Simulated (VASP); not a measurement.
Calculation: PBEsol GGA, VASP's PBE PAW potentials (set 64) (plane waves; VASP).

VASP ran on this input.

**KPOINTS**
```
Automatic mesh
0
Gamma
7 7 7
0 0 0
```

### INCAR
```
SYSTEM = Li2Se
PREC = Accurate
ENCUT = 520
EDIFF = 1E-6
NELM = 100
ALGO = Normal
LREAL = .FALSE.
LASPH = .TRUE.
ISMEAR = 0
SIGMA = 0.05
GGA = PS
LMAXMIX = 4
LWAVE = .FALSE.
LCHARG = .FALSE.
IBRION = 2
ISIF = 3
NSW = 60
EDIFFG = -0.01
```

**POSCAR**
```
Li2Se
1.0
  0.0000000000   3.0000000000   3.0000000000
  3.0000000000   0.0000000000   3.0000000000
  3.0000000000   3.0000000000   0.0000000000
Li Se
2 1
Direct
  0.2500000000   0.2500000000   0.2500000000
  0.7500000000   0.7500000000   0.7500000000
  0.0000000000   0.0000000000   0.0000000000
```

POTCAR, in this order: Li_sv Se (PBE.64 set). Program: vasp_std.

Output of the run:

**OUTCAR**
```
 ion  position               nearest neighbor table
   1  0.250  0.250  0.250-   3 2.60   3 2.60   3 2.60   3 2.60
   2  0.750  0.750  0.750-   3 2.60   3 2.60   3 2.60   3 2.60
   3  0.000  0.000  0.000-   2 2.60   2 2.60   2 2.60   1 2.60   2 2.60   1 2.60   1 2.60   1 2.60
  LATTYP: Found a face centered cubic cell.
 ALAT       =     6.0000000000
 Subroutine PRICEL returns:
 Original cell was already a primitive cell.
 Subroutine GETGRP returns: Found 48 space group operations
The static configuration has the point symmetry O_h .
The dynamic configuration has the point symmetry O_h .
 Subroutine INISYM returns: Found 48 space group operations
 Subroutine IBZKPT returns following result:
 Found     20 irreducible k-points:

 Following reciprocal coordinates:
            Coordinates               Weight
  0.000000  0.000000  0.000000      1.000000
  0.142857  0.000000  0.000000      8.000000
  0.285714  0.000000  0.000000      8.000000
  0.428571  0.000000  0.000000      8.000000
  0.142857  0.142857  0.000000      6.000000
  0.285714  0.142857  0.000000     24.000000
  0.428571  0.142857  0.000000     24.000000
 -0.428571  0.142857  0.000000     24.000000
 -0.285714  0.142857  0.000000     24.000000
 -0.142857  0.142857  0.000000     12.000000
  0.285714  0.285714  0.000000      6.000000
  0.428571  0.285714  0.000000     24.000000
 -0.428571  0.285714  0.000000     24.000000
 -0.285714  0.285714  0.000000     12.000000
  0.428571  0.428571  0.000000      6.000000
 -0.428571  0.428571  0.000000     12.000000
  0.428571  0.285714  0.142857     24.000000
 -0.428571  0.285714  0.142857     48.000000
 -0.428571  0.428571  0.142857     24.000000
 -0.285714  0.428571  0.142857     24.000000
   k-points           NKPTS =     20   k-points in BZ     NKDIM =     20   number of bands    NBANDS=     10
   number of dos      NEDOS =    301   number of ions     NIONS =      3
   total plane-waves  NPLWV =  32768
...
```

File OSZICAR:
```
       N       E                     dE             d eps       ncg     rms          rms(c)
DAV:   1     0.346989494606E+02    0.34699E+02   -0.55265E+03   400   0.116E+03
DAV:   2    -0.599108184267E+01   -0.40690E+02   -0.39398E+02   512   0.184E+02
DAV:   3    -0.115303248714E+02   -0.55392E+01   -0.55239E+01   674   0.531E+01
DAV:   4    -0.117623308564E+02   -0.23201E+00   -0.23181E+00   596   0.117E+01
DAV:   5    -0.117651960089E+02   -0.28652E-02   -0.28648E-02   582   0.135E+00    0.275E+00
DAV:   6    -0.115769907109E+02    0.18821E+00   -0.32159E-01   428   0.247E+00    0.167E+00
DAV:   7    -0.115530260818E+02    0.23965E-01   -0.14844E-01   540   0.185E+00    0.680E-01
DAV:   8    -0.115562625392E+02   -0.32365E-02   -0.17296E-02   524   0.973E-01    0.185E-01
DAV:   9    -0.115562521718E+02    0.10367E-04   -0.12335E-03   564   0.195E-01    0.936E-02
DAV:  10    -0.115564110307E+02   -0.15886E-03   -0.24708E-04   440   0.114E-01    0.319E-02
DAV:  11    -0.115564123191E+02   -0.12884E-05   -0.15560E-05   572   0.350E-02    0.115E-02
DAV:  12    -0.115564140933E+02   -0.17743E-05   -0.27474E-06   436   0.134E-02    0.265E-03
DAV:  13    -0.115564140144E+02    0.78910E-07   -0.15905E-07   260   0.455E-03
   1 F= -.11556414E+02 E0= -.11556414E+02  d E =-.115564E+02
       N       E                     dE             d eps       ncg     rms          rms(c)
DAV:   1    -0.115662275032E+02   -0.98134E-02   -0.13182E-01   416   0.261E+00    0.502E-01
DAV:   2    -0.115607864167E+02    0.54411E-02   -0.19257E-02   500   0.106E+00    0.273E-01
DAV:   3    -0.115596332309E+02    0.11532E-02   -0.42742E-03   426   0.376E-01    0.120E-01
DAV:   4    -0.115595800409E+02    0.53190E-04   -0.21294E-04   598   0.107E-01    0.407E-02
DAV:   5    -0.115595758002E+02    0.42407E-05   -0.47978E-05   742   0.499E-02    0.197E-02
DAV:   6    -0.115595734497E+02    0.23506E-05   -0.44272E-06   456   0.212E-02    0.336E-03
DAV:   7    -0.115595734705E+02   -0.20825E-07   -0.10840E-06   274   0.832E-03
   2 F= -.11559573E+02 E0= -.11559573E+02  d E =-.315946E-02
       N       E                     dE             d eps       ncg     rms          rms(c)
DAV:   1    -0.115643475232E+02   -0.47741E-02   -0.79394E-02   416   0.203E+00    0.390E-01
DAV:   2    -0.115611008655E+02    0.32467E-02   -0.11583E-02   508   0.824E-01    0.213E-01
DAV:   3    -0.115603958048E+02    0.70506E-03   -0.25454E-03   426   0.286E-01    0.927E-02
DAV:   4    -0.115603642489E+02    0.31556E-04   -0.12796E-04   584   0.819E-02    0.320E-02
DAV:   5    -0.115603614678E+02    0.27811E-05   -0.27939E-05   738   0.387E-02    0.152E-02
DAV:   6    -0.115603600738E+02    0.13940E-05   -0.24784E-06   350   0.164E-02    0.272E-03
DAV:   7    -0.115603600803E+02   -0.65324E-08   -0.70742E-07   280   0.687E-03
   3 F= -.11560360E+02 E0= -.11560360E+02  d E =-.394607E-02
```

**OUTCAR**
```
------------------------ aborting loop because EDIFF is reached ----------------------------------------
  FORCE on cell =-STRESS in cart. coord.  units (eV):
  Direction    XX          YY          ZZ          XY          YZ          ZX
  --------------------------------------------------------------------------------------
  Total       -0.0039284     -0.0039284     -0.0039284     -0.0000000     -0.0000000      0.0000000
  in kB       -0.1196022     -0.1196022     -0.1196022     -0.0000000     -0.0000000      0.0000000
  external PRESSURE =      -0.1196022 kB  Pullay stress =       0.0000000 kB
  volume of cell :       52.62
      direct lattice vectors                 reciprocal lattice vectors
     0.000000000  2.974313680  2.974313680    -0.168106008  0.168106008  0.168106008
     2.974313680 -0.000000000  2.974313680     0.168106008 -0.168106008  0.168106008
     2.974313680  2.974313680  0.000000000     0.168106008  0.168106008 -0.168106008
 POSITION                                       TOTAL-FORCE (eV/Angst)
 -----------------------------------------------------------------------------------
      1.48716      1.48716      1.48716        -0.000000     -0.000000     -0.000000
      4.46147      4.46147      4.46147         0.000000      0.000000      0.000000
      0.00000      0.00000      0.00000         0.000000     -0.000000      0.000000
 -----------------------------------------------------------------------------------
    total drift:                                0.000000     -0.000000      0.000000
  FREE ENERGIE OF THE ION-ELECTRON SYSTEM (eV)
  ---------------------------------------------------
  free  energy   TOTEN  =       -11.5603600803 eV

  energy  without entropy=      -11.5603600803  energy(sigma->0) =      -11.56036008

 reached required accuracy - stopping structural energy minimisation
```
(Selected blocks of OUTCAR.)

CONTCAR:
```
Li2Se
   1.00000000000000
     0.0000000000000000    2.9743136798397996    2.9743136798397996
     2.9743136798397996   -0.0000000000000000    2.9743136798397996
     2.9743136798397996    2.9743136798397996    0.0000000000000000
  Li              Se
     2     1
Direct
     0.2500000000000000    0.2500000000000000    0.2500000000000000
     0.7500000000000000    0.7500000000000000    0.7500000000000000
     0.0000000000000000    0.0000000000000000    0.0000000000000000
```

OUTCAR:
```
 val. band max:        1.0820145946   @ k =   0.0000   0.0000   0.0000

 cond. band min:       4.0305459377   @ k =   0.4286   0.4286   0.0000


 Fermi energy:         1.3230657140

 k-point     1 :       0.0000    0.0000    0.0000
  band No.  band energies     occupation
      1     -42.9018      2.00000
      2     -42.8729      2.00000
      3     -10.4014      2.00000
      4       1.0820      2.00000
      5       1.0820      2.00000
      6       1.0820      2.00000
      7       4.4451      0.00000
      8       6.6595      0.00000
      9       6.6595      0.00000
     10       6.6595      0.00000

 k-point     2 :       0.1429    0.0000    0.0000
  band No.  band energies     occupation
      1     -42.9003      2.00000
      2     -42.8740      2.00000
      3     -10.3353      2.00000
      4       0.2317      2.00000
      5       0.9581      2.00000
      6       0.9581      2.00000
      7       5.0525      0.00000
      8       6.9541      0.00000
      9       6.9541      0.00000
     10       7.1648      0.00000

 k-point     3 :       0.2857    0.0000    0.0000
  band No.  band energies     occupation
      1     -42.8960      2.00000
      2     -42.8780      2.00000
      3     -10.1762      2.00000
      4      -1.0535      2.00000
      5       0.7175      2.00000
      6       0.7175      2.00000
      7       5.7574      0.00000
      8       7.2109      0.00000
      9       7.2109      0.00000
     10       8.2403      0.00000

 k-point     4 :       0.4286    0.0000    0.0000
  band No.  band energies     occupation
      1     -42.8901      2.00000
      2     -42.8837      2.00000
      3     -10.0363      2.00000
      4      -1.8460      2.00000
      5       0.5525      2.00000
      6       0.5525      2.00000
      7       6.1689      0.00000
      8       7.0222      0.00000
      9       7.0222      0.00000
     10       8.8980      0.00000

 k-point     5 :       0.1429    0.1429    0.0000
...
```

Energy and stress use the plane-wave basis of the starting cell.

The compound is Li2Se in the antifluorite structure. This run relaxes it. Symmetry was kept, so distortions that lower it aren't found.
